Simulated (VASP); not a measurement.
# TiSnS4 (F-43m) in VASP: a series of runs, part 2 of 2

VASP 6.6.1.

### 5 Relaxation of cell and atoms, PBE

This run uses another cell than the first one, of 25.62 Å³/atom, 1.238 times its volume.

Input file INCAR:

```
SYSTEM = TiSnS4
PREC = Normal ; ENCUT = 520
EDIFF = 1E-4 ; ISMEAR = 0
SIGMA = 0.15 ; LREAL = .False.
LASPH = .True. ; NELM = 60
ALGO = Fast ; ISIF = 3
LWAVE = .False. ; LCHARG = .False.
GGA = PE ; IBRION = 2
NSW = 24 ; EDIFFG = -0.08
```

Input file KPOINTS:

```
Automatic mesh
0
Gamma
  3 3 3
  0 0 0
```

Input file POSCAR:

```
TiSnS4
1.0
    0.0000000000      4.2515159200      4.2515159200
    4.2515159200      0.0000000000      4.2515159200
    4.2515159200      4.2515159200      0.0000000000
Ti Sn S
1 1 4
Direct
    0.7500000000      0.7500000000      0.7500000000
    0.0000000000      0.0000000000      0.0000000000
    0.6096012400      0.1711962800      0.6096012400
    0.6096012400      0.6096012400      0.6096012400
    0.1711962800      0.6096012400      0.6096012400
    0.6096012400      0.6096012400      0.1711962800
```

Started as:

```sh
> cat potpaw_PBE.64/Ti_sv/POTCAR potpaw_PBE.64/Sn_d/POTCAR potpaw_PBE.64/S/POTCAR > POTCAR
> mpirun -np 1 vasp_std > vasp.out
```

Run time: 92 s. Hardware: 1 thread of Intel Xeon Platinum 8488C (Sapphire Rapids), shared host; peak memory 0.22 GiB.

The run converged. Its results:

```yaml
Free_energy: -27.3390 eV
Relaxed_volume: 31.31 Å³/atom
Relaxed_cell: a = 6.429 Å, b = 6.429 Å, c = 6.429 Å, α = 60.00°, β = 60.00°, γ = 60.00°
Space_group_after_relaxing_to_0.05_Å: F-43m (No. 216)
Energy_gained_by_relaxing: 180.1 meV/atom
Ionic_steps: 10
Pressure_after_relaxing: 0.0 GPa
Largest_force_after_relaxing: 0.017 eV/Å
Band_gap_on_the_k_mesh: none (metal or under the smearing width)
```

Forces in eV/Å, atoms in the order of the input:
```
Ti   0.000  0.000  0.000
Sn   0.000  0.000  0.000
S    0.010 -0.010  0.010
S   -0.010 -0.010 -0.010
S   -0.010  0.010  0.010
S    0.010  0.010 -0.010
```

Step by step:
```csv
step,energy change (eV),largest force (eV/Å),pressure (GPa),volume (Å³)
1,0.0000,2.4710,11.31,153.70
2,-0.3195,2.2624,-3.98,197.54
3,-0.9450,0.7920,1.01,175.15
4,-0.9457,0.7465,1.20,174.68
5,-1.0435,0.4252,0.30,181.37
6,-1.0735,0.2469,-0.16,186.35
7,-1.0506,0.0766,-0.94,196.56
8,-1.0777,0.1411,-0.34,189.20
9,-1.0794,0.1072,0.10,187.19
10,-1.0806,0.0169,0.02,187.89
```

Final structure:
```yaml
crystal:
  lattice:
    - [0.00000, 4.54593, 4.54593]
    - [4.54593, 0.00000, 4.54593]
    - [4.54593, 4.54593, 0.00000]
  atoms:
    - { symbol: Ti, position: [0.75000, 0.75000, 0.75000] }
    - { symbol: Sn, position: [0.00000, 0.00000, 0.00000] }
    - { symbol: S, position: [0.60945, 0.17165, 0.60945] }
    - { symbol: S, position: [0.60945, 0.60945, 0.60945] }
    - { symbol: S, position: [0.17165, 0.60945, 0.60945] }
    - { symbol: S, position: [0.60945, 0.60945, 0.17165] }
```

Levels at points of the mesh, in eV from the Fermi level:
```
           k point  band 22  band 23  band 24  band 25  band 26  band 27
(0.00, 0.00, 0.00)    -0.97    -0.97     0.49     0.49     0.49     0.95
```

Caveat: the k mesh is coarse (spacing up to 0.43 Å⁻¹), so the values aren't converged; the volume moved by over 15 % at a fixed basis, so the end points are rough; the relaxation stopped at a loose force limit of 0.08 eV/Å, so its end isn't a converged minimum.

### 6 Relaxation of cell and atoms, PBE

This run uses another cell than the first one, of 25.84 Å³/atom, 1.249 times its volume.

INCAR is that of step 5.

KPOINTS is that of step 5.

Input file POSCAR:

```
TiSnS4
1.0
    0.0000000000      4.2638271600      4.2638271600
    4.2638271600      0.0000000000      4.2638271600
    4.2638271600      4.2638271600      0.0000000000
Ti Sn S
1 1 4
Direct
    0.2500000000      0.2500000000      0.2500000000
    0.7500000000      0.7500000000      0.7500000000
    0.4004965400      0.7985103800      0.4004965400
    0.4004965400      0.4004965400      0.4004965400
    0.7985103800      0.4004965400      0.4004965400
    0.4004965400      0.4004965400      0.7985103800
```

Potentials or basis: VASP PAW PBE potentials, release 64 (Ti_sv, Sn_d, S).

Started as:

```sh
> cat potpaw_PBE.64/Ti_sv/POTCAR potpaw_PBE.64/Sn_d/POTCAR potpaw_PBE.64/S/POTCAR > POTCAR
> mpirun -np 1 vasp_std > vasp.out
```

OUTCAR:

```text
SYSTEM = TiSnS4
   PREC = Normal
   ENCUT = 520
   EDIFF = 1E-4
   ISMEAR = 0
   LREAL = .False.
   LASPH = .True.
   NELM = 60
   ISIF = 3
   GGA = PE
   IBRION = 2
   NSW = 24
   EDIFFG = -0.08

 ion  position               nearest neighbor table
   1  0.250  0.250  0.250-   3 2.22   4 2.22   5 2.22   6 2.22
   2  0.750  0.750  0.750-
   3  0.400  0.799  0.400-   1 2.22   4 2.40   5 2.40   6 2.40
   4  0.400  0.400  0.400-   1 2.22   3 2.40   5 2.40   6 2.40
   5  0.799  0.400  0.400-   1 2.22   3 2.40   4 2.40   6 2.40
   6  0.400  0.400  0.799-   1 2.22   3 2.40   4 2.40   5 2.40

  LATTYP: Found a face centered cubic cell.
 ALAT       =     8.5276543200

  Lattice vectors:

 A1 = (   0.0000000000,   4.2638271600,   4.2638271600)
 A2 = (   4.2638271600,   0.0000000000,   4.2638271600)
 A3 = (   4.2638271600,   4.2638271600,   0.0000000000)

Analysis of symmetry for initial positions (statically):
=====================================================================
 Subroutine PRICEL returns:
 Original cell was already a primitive cell.

 Routine SETGRP: Setting up the symmetry group for a
 face centered cubic supercell.

 Subroutine GETGRP returns: Found 24 space group operations
 (whereof 24 operations were pure point group operations)
 out of a pool of 48 trial point group operations.

The static configuration has the point symmetry T_d .

Analysis of symmetry for dynamics (positions and initial velocities):
=====================================================================
 Subroutine PRICEL returns:
 Original cell was already a primitive cell.

 Routine SETGRP: Setting up the symmetry group for a
 face centered cubic supercell.

 Subroutine GETGRP returns: Found 24 space group operations
 (whereof 24 operations were pure point group operations)
 out of a pool of 48 trial point group operations.

The dynamic configuration has the point symmetry T_d .

 Subroutine INISYM returns: Found 24 space group operations
 (whereof 24 operations are pure point group operations),
 and found     1 'primitive' translations

[... 92 lines left out ...]
   NELECT =      50.0000    total number of electrons
   NUPDOWN=      -1.0000    fix difference up-down
   EMIN   =  10.00;   EMAX   =-10.00  energy-range for DOS
   EFERMI =   0.00;   METHOD = LEGACY
   ISMEAR =     0;   SIGMA  =   0.15  broadening in eV -4-tet -1-fermi 0-gaus
   EFERMI_NEDOS =   21; number of points for ismear=-14 and -15
   IALGO  =     68    algorithm
   IMIX   =      4    mixing-type and parameters
     AMIX     =   0.40;   BMIX     =  1.00
     AMIX_MAG =   1.60;   BMIX_MAG =  1.00
  volume/ion in A,a.u.               =      25.84       174.37
  Fermi-wavevector in a.u.,A,eV,Ry     =   1.122678  2.121554 17.148866  1.260406
  Thomas-Fermi vector in A             =   2.259340
   LORBIT       =      0    0 simple, 1 ext, 2 COOP (PROOUT), +10 PAW based schemes
   GGA     = PE    functional components
   LHFCALC =     F    Hartree Fock is set to
   AEXX    =    0.0000 exact exchange contribution
   IVDW    =     0    specifies the selected vdW correction
   LEPSILON=     F    determine dielectric tensor
   LRPA    =     F    only Hartree local field effects (RPA)
 conjugate gradient relaxation of ions
 non-spin polarized calculation
 RMM-DIIS sequential band-by-band and
 Gauss-broadening in eV      SIGMA  =   0.15
  energy-cutoff  :      520.00
  volume of cell :      155.03
 maximum number of plane-waves:      4279
   NGX = 23   NGY = 23   NGZ = 23

--------------------------------------- Ionic step        1  -------------------------------------------

 number of electron      50.0000010 magnetization

 Free energy of the ion-electron system (eV)
  ---------------------------------------------------
  ext. energy  EPLUGINS =         0.00000000
  ---------------------------------------------------
  free energy    TOTEN  =       -26.06393672 eV

  energy without entropy =      -25.99401387  energy(sigma->0) =      -26.02897530

------------------------ aborting loop because EDIFF is reached ----------------------------------------

  FORCE on cell =-STRESS in cart. coord.  units (eV):
  Direction    XX          YY          ZZ          XY          YZ          ZX
  --------------------------------------------------------------------------------------
  -------------------------------------------------------------------------------------
  Total        6.6206238      6.6206238      6.6206238     -0.0000000      0.0000000      0.0000000
  in kB       68.4196297     68.4196297     68.4196297     -0.0000000      0.0000000      0.0000000
  external PRESSURE =      68.4196297 kB  Pullay stress =       0.0000000 kB
[... 67 lines left out ...]
--------------------------------------- Ionic step        3  -------------------------------------------

 number of electron      50.0000023 magnetization

 Free energy of the ion-electron system (eV)
  ---------------------------------------------------
  ext. energy  EPLUGINS =         0.00000000
  ---------------------------------------------------
  free energy    TOTEN  =       -27.23051482 eV

  energy without entropy =      -27.14282117  energy(sigma->0) =      -27.18666799

 E-fermi :   2.0503     XC(G=0):  -7.8566

 val. band max:        1.8927842457   @ k =   0.3333   0.0000   0.0000
 cond. band min:       2.0612093673   @ k =  -0.3333   0.3333   0.0000
 fundamental gap:      0.1684251216
 Fermi energy:         2.0503006081

 k-point     1 :       0.0000    0.0000    0.0000
  band No.  band energies     occupation
      1     -53.9560      2.00000
      2     -30.2814      2.00000
      3     -30.2814      2.00000
      4     -30.2814      2.00000
      5     -20.8794      2.00000
      6     -20.8794      2.00000
[... 154 lines left out ...]
  FREE ENERGIE OF THE ION-ELECTRON SYSTEM (eV)
  ---------------------------------------------------
  free  energy   TOTEN  =       -27.2305148176 eV

  energy  without entropy=      -27.1428211705  energy(sigma->0) =      -27.18666799

 reached required accuracy - stopping structural energy minimisation
```

OSZICAR:

```text
N       E                     dE             d eps       ncg     rms          rms(c)
DAV:   1     0.534583382044E+03    0.53458E+03   -0.23620E+04   256   0.177E+03
DAV:   2     0.582639904078E+02   -0.47632E+03   -0.46393E+03   252   0.465E+02
DAV:   3    -0.219898052846E+02   -0.80254E+02   -0.78494E+02   400   0.170E+02
[... 58 lines left out ...]
RMM:   7    -0.272297369415E+02    0.26373E-03   -0.10066E-02   317   0.531E-01    0.810E-02
RMM:   8    -0.272305671679E+02   -0.83023E-03   -0.84098E-03   297   0.349E-01    0.137E-01
RMM:   9    -0.272303416534E+02    0.22551E-03   -0.28940E-03   261   0.243E-01    0.568E-02
RMM:  10    -0.272304324568E+02   -0.90803E-04   -0.16319E-03   241   0.147E-01    0.448E-02
RMM:  11    -0.272305148176E+02   -0.82361E-04   -0.88379E-04   175   0.949E-02
   3 F= -.27230515E+02 E0= -.27186668E+02  d E =-.116658E+01
```

CONTCAR:

```text
TiSnS4
   1.00000000000000
     0.0000000000000000    4.5467389602768513    4.5467389602768513
     4.5467389602768513    0.0000000000000000    4.5467389602768513
     4.5467389602768513    4.5467389602768513    0.0000000000000000
  Ti              Sn              S
     1     1     4
Direct
     0.2500000000000000    0.2500000000000000    0.2500000000000000
     0.7500000000000000    0.7500000000000000    0.7500000000000000
     0.3909658455122975    0.8271024634631075    0.3909658455122975
     0.3909658455122975    0.3909658455122975    0.3909658455122975
     0.8271024634631075    0.3909658455122975    0.3909658455122975
     0.3909658455122975    0.3909658455122975    0.8271024634631075

  0.00000000E+00  0.00000000E+00  0.00000000E+00
  0.00000000E+00  0.00000000E+00  0.00000000E+00
  0.00000000E+00  0.00000000E+00  0.00000000E+00
  0.00000000E+00  0.00000000E+00  0.00000000E+00
  0.00000000E+00  0.00000000E+00  0.00000000E+00
  0.00000000E+00  0.00000000E+00  0.00000000E+00
```

Wall time 54 s (1 thread of Intel Xeon Platinum 8488C (Sapphire Rapids), shared host); peak memory 0.21 GiB.

Results:

- Free energy: -27.2305 eV
- Relaxed volume: 31.33 Å³/atom
- Relaxed cell: a = 6.430 Å, b = 6.430 Å, c = 6.430 Å, α = 60.00°, β = 60.00°, γ = 60.00°
- Space group after relaxing (to 0.05 Å): F-43m (No. 216)
- Energy gained by relaxing: 194.4 meV/atom
- Ionic steps: 3
- Pressure after relaxing: 0.2 GPa
- Largest force after relaxing: 0.036 eV/Å
- Band gap on the k mesh: none (metal or under the smearing width)

Forces in eV/Å, atoms in the order of the input:
```
Ti   0.000  0.000  0.000
Sn   0.000  0.000  0.000
S   -0.021  0.021 -0.021
S    0.021  0.021  0.021
S    0.021 -0.021 -0.021
S   -0.021 -0.021  0.021
```

The path:
| step | energy change (eV) | largest force (eV/Å) | pressure (GPa) | volume (Å³) |
| --- | --- | --- | --- | --- |
| 1 | 0.0000 | 2.3647 | 6.84 | 155.03 |
| 2 | -1.1245 | 0.2886 | 0.88 | 181.13 |
| 3 | -1.1666 | 0.0359 | 0.20 | 187.99 |

Final structure:
```cif
data_structure
_symmetry_space_group_name_H-M 'P 1'
_symmetry_Int_Tables_number 1
_cell_length_a 6.4301
_cell_length_b 6.4301
_cell_length_c 6.4301
_cell_angle_alpha 60.000
_cell_angle_beta 60.000
_cell_angle_gamma 60.000
_cell_volume 187.99
loop_
_atom_site_label
_atom_site_type_symbol
_atom_site_fract_x
_atom_site_fract_y
_atom_site_fract_z
_atom_site_occupancy
Ti1 Ti 0.25000 0.25000 0.25000 1
Sn1 Sn 0.75000 0.75000 0.75000 1
S1 S 0.39097 0.82710 0.39097 1
S2 S 0.39097 0.39097 0.39097 1
S3 S 0.82710 0.39097 0.39097 1
S4 S 0.39097 0.39097 0.82710 1
```

Caveat: the k mesh is coarse (spacing up to 0.43 Å⁻¹), so the values aren't converged; the volume moved by over 15 % at a fixed basis, so the end points are rough; the relaxation stopped at a loose force limit of 0.08 eV/Å, so its end isn't a converged minimum.
